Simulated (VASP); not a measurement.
Computed with LDA (Ceperley-Alder, Perdew-Zunger) + U (Dudarev), VASP's LDA PAW potentials (set 64) (plane waves; VASP).

Input for VASP

**POSCAR**
```
NiO
1.0
  2.9776540000   0.0000000000   0.0000000000
 -2.9776540000   2.9776540000   0.0000000000
  0.0000000000   0.0000000000  22.2795000000
Ni O
4 4
Cart
  0.0000000000   0.0000000000  10.0931036490
 -1.4888270000   1.4888270000   7.9999891830
  0.0000000000   0.0000000000  14.2795108170
 -1.4888270000   1.4888270000  12.1863072330
 -1.4888270000   1.4888270000  10.0931036490
  0.0000000000   0.0000000000   7.9999891830
 -1.4888270000   1.4888270000  14.2795108170
  0.0000000000   0.0000000000  12.1863072330
```

KPOINTS:
```
Automatic mesh
0
Gamma
10 10 1
0 0 0
```

INCAR:
```
SYSTEM = NiO
PREC = Accurate
ENCUT = 400
EDIFF = 1E-6
NELM = 100
ALGO = Normal
LREAL = .FALSE.
LASPH = .TRUE.
ISMEAR = 1
SIGMA = 0.136
LMAXMIX = 4
LWAVE = .FALSE.
LCHARG = .FALSE.
ISIF = 2
ISPIN = 2
LORBIT = 11
LDAU = .TRUE.
LDAUTYPE = 2
LDAUL = 2 -1
LDAUU = 6.2 0
LDAUJ = 0 0
```

POTCAR, in this order: Ni O (LDA.64 set). Program: vasp_std. The INCAR's line for the spin-polarised start is left out here.

The resulting files:

File OSZICAR:
```
       N       E                     dE             d eps       ncg     rms          rms(c)
DAV:   1     0.587676749284E+03    0.58768E+03   -0.25783E+04  3712   0.126E+03
DAV:   2     0.634547350486E+02   -0.52422E+03   -0.47863E+03  4096   0.334E+02
DAV:   3    -0.396028561808E+02   -0.10306E+03   -0.10010E+03  4280   0.168E+02
DAV:   4    -0.440884639679E+02   -0.44856E+01   -0.44305E+01  4400   0.394E+01
DAV:   5    -0.441769547255E+02   -0.88491E-01   -0.88337E-01  4324   0.531E+00    0.315E+01
DAV:   6    -0.434103515763E+02    0.76660E+00   -0.95754E+01  5492   0.129E+02    0.341E+01
DAV:   7    -0.416675438491E+02    0.17428E+01   -0.17378E+01  4436   0.659E+01    0.183E+01
DAV:   8    -0.435053083436E+02   -0.18378E+01   -0.62613E+00  5532   0.460E+01    0.133E+01
DAV:   9    -0.440998202503E+02   -0.59451E+00   -0.14634E+00  5412   0.222E+01    0.695E+00
DAV:  10    -0.443807600261E+02   -0.28094E+00   -0.11013E+00  5372   0.112E+01    0.326E+00
DAV:  11    -0.444234107581E+02   -0.42651E-01   -0.28789E-01  4728   0.788E+00    0.219E+00
DAV:  12    -0.444742195387E+02   -0.50809E-01   -0.98368E-02  5992   0.557E+00    0.173E+00
DAV:  13    -0.445611589347E+02   -0.86939E-01   -0.47192E-02  5236   0.277E+00    0.130E+00
DAV:  14    -0.446477358975E+02   -0.86577E-01   -0.45283E-02  4528   0.237E+00    0.724E-01
DAV:  15    -0.446722504546E+02   -0.24515E-01   -0.10184E-02  4528   0.177E+00    0.546E-01
DAV:  16    -0.446811562546E+02   -0.89058E-02   -0.12525E-02  4212   0.873E-01    0.237E-01
DAV:  17    -0.446837260771E+02   -0.25698E-02   -0.13541E-03  4356   0.331E-01    0.129E-01
DAV:  18    -0.446839508890E+02   -0.22481E-03   -0.76847E-04  4304   0.373E-01    0.656E-02
DAV:  19    -0.446841566328E+02   -0.20574E-03   -0.36213E-04  4160   0.142E-01    0.315E-02
DAV:  20    -0.446843335106E+02   -0.17688E-03   -0.36344E-05  4900   0.146E-01    0.246E-02
DAV:  21    -0.446845199679E+02   -0.18646E-03   -0.80988E-05  4124   0.994E-02    0.139E-02
DAV:  22    -0.446845986883E+02   -0.78720E-04   -0.11729E-05  4172   0.489E-02    0.772E-03
DAV:  23    -0.446847483424E+02   -0.14965E-03   -0.21111E-05  3944   0.380E-02    0.877E-03
DAV:  24    -0.446848381650E+02   -0.89823E-04   -0.98461E-06  3860   0.318E-02    0.538E-03
DAV:  25    -0.446848801569E+02   -0.41992E-04   -0.38095E-06  3604   0.143E-02    0.319E-03
DAV:  26    -0.446849107340E+02   -0.30577E-04   -0.22214E-06  3048   0.907E-03    0.148E-03
DAV:  27    -0.446849177169E+02   -0.69829E-05   -0.36601E-07  2936   0.708E-03    0.139E-03
DAV:  28    -0.446849257806E+02   -0.80638E-05   -0.37713E-07  2772   0.749E-03    0.128E-03
DAV:  29    -0.446849312415E+02   -0.54608E-05   -0.23934E-07  2780   0.280E-03    0.680E-04
DAV:  30    -0.446849329463E+02   -0.17048E-05   -0.58784E-08  2780   0.141E-03    0.278E-04
DAV:  31    -0.446849363837E+02   -0.34374E-05   -0.11857E-07  2692   0.167E-03    0.272E-04
DAV:  32    -0.446849367596E+02   -0.37590E-06   -0.13073E-08  2768   0.757E-04
   1 F= -.44684937E+02 E0= -.44685228E+02  d E =0.874927E-03  mag=     8.0001
```

**OUTCAR**
```
------------------------ aborting loop because EDIFF is reached ----------------------------------------
  FORCE on cell =-STRESS in cart. coord.  units (eV):
  Direction    XX          YY          ZZ          XY          YZ          ZX
  --------------------------------------------------------------------------------------
  Total      -16.0353840    -16.0353840    -10.2959991      0.0000000      0.0000000      0.0000000
  in kB     -130.0576923   -130.0576923    -83.5074412      0.0000000      0.0000000      0.0000000
  external PRESSURE =    -114.5409419 kB  Pullay stress =       0.0000000 kB
  volume of cell :      197.54
      direct lattice vectors                 reciprocal lattice vectors
     2.977654000  0.000000000  0.000000000     0.335834855  0.335834855  0.000000000
    -2.977654000  2.977654000  0.000000000     0.000000000  0.335834855  0.000000000
     0.000000000  0.000000000 22.279500000     0.000000000  0.000000000  0.044884311
 POSITION                                       TOTAL-FORCE (eV/Angst)
 -----------------------------------------------------------------------------------
      0.00000      0.00000     10.09310        -0.000000     -0.000000     -0.186585
     -1.48883      1.48883      7.99999        -0.000000     -0.000000      0.961401
      0.00000      0.00000     14.27951        -0.000000     -0.000000     -0.961401
     -1.48883      1.48883     12.18631        -0.000000     -0.000000      0.186585
     -1.48883      1.48883     10.09310         0.000000     -0.000000     -0.180113
      0.00000      0.00000      7.99999         0.000000      0.000000      0.328255
     -1.48883      1.48883     14.27951        -0.000000     -0.000000     -0.328255
      0.00000      0.00000     12.18631        -0.000000      0.000000      0.180113
 -----------------------------------------------------------------------------------
    total drift:                                0.000000      0.000000      0.173101
  FREE ENERGIE OF THE ION-ELECTRON SYSTEM (eV)
  ---------------------------------------------------
  free  energy   TOTEN  =       -44.6849367596 eV

  energy  without entropy=      -44.6858116864  energy(sigma->0) =      -44.68522840

 total charge

# of ion       s       p       d       tot
------------------------------------------
    1        0.346   0.419   8.247   9.012
    2        0.333   0.360   8.181   8.874
    3        0.333   0.360   8.181   8.874
    4        0.346   0.419   8.247   9.012
    5        1.559   3.449   0.000   5.008
    6        1.559   3.408   0.000   4.968
    7        1.559   3.408   0.000   4.968
    8        1.559   3.449   0.000   5.008
--------------------------------------------------
tot          7.595  15.273  32.855  55.723

 magnetization (x)

# of ion       s       p       d       tot
------------------------------------------
    1        0.008   0.012   1.749   1.769
    2        0.015   0.019   1.748   1.781
    3        0.015   0.019   1.748   1.781
    4        0.008   0.012   1.749   1.769
    5        0.020   0.197   0.000   0.216
    6        0.015   0.157   0.000   0.172
    7        0.015   0.157   0.000   0.172
    8        0.020   0.197   0.000   0.216
--------------------------------------------------
tot          0.115   0.769   6.994   7.877
```
(Selected blocks of OUTCAR.)

At this cut-off the stress carries a Pulay error, which pulls relaxed volumes low. The cell holds a wide vacuum, so values per volume refer to the whole cell. The run has a spin-polarised start. Other spin orders were not tried in this run. Another spin order may lie lower.

The cell is a four-layer (001) slab of rock-salt NiO with vacuum, and its atoms were not relaxed.
